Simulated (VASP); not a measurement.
```yaml
crystal:
  lattice:
    - [2.04423, -3.54071, 0.00000]
    - [2.04423, 3.54071, 0.00000]
    - [0.00000, 0.00000, 5.60396]
  atoms:
    - { symbol: Mn, position: [0.00000, 0.00000, 0.50000], spin: 3.2 }
    - { symbol: Mn, position: [0.00000, 0.00000, 0.00000], spin: 3.2 }
    - { symbol: Sb, position: [0.33333, 0.66667, 0.25000], spin: -0.1 }
    - { symbol: Sb, position: [0.66667, 0.33333, 0.75000], spin: -0.1 }
```

Method: PBE GGA, VASP's PBE PAW potentials (set 64) (plane waves; VASP). Settings: 520 eV cut-off, 10×10×6 Γ-centred mesh, tetrahedra with Blöchl corrections, potentials Mn_pv Sb.

The cores are frozen, which limits the accuracy of field gradients.

### Question
Give the principal components of the electric field gradient (V/Å²) and the asymmetry η at each nucleus.

### Answer

```csv
atom,Vxx,Vyy,Vzz,η
Mn1,25.0,25.0,-50.0,0.00
Mn2,25.0,25.0,-50.0,0.00
Sb3,-24.1,-24.1,48.1,0.00
Sb4,-24.1,-24.1,48.1,0.00
```

The compound is MnSb in the NiAs type structure. It was relaxed first, which changed the volume by -5 %.
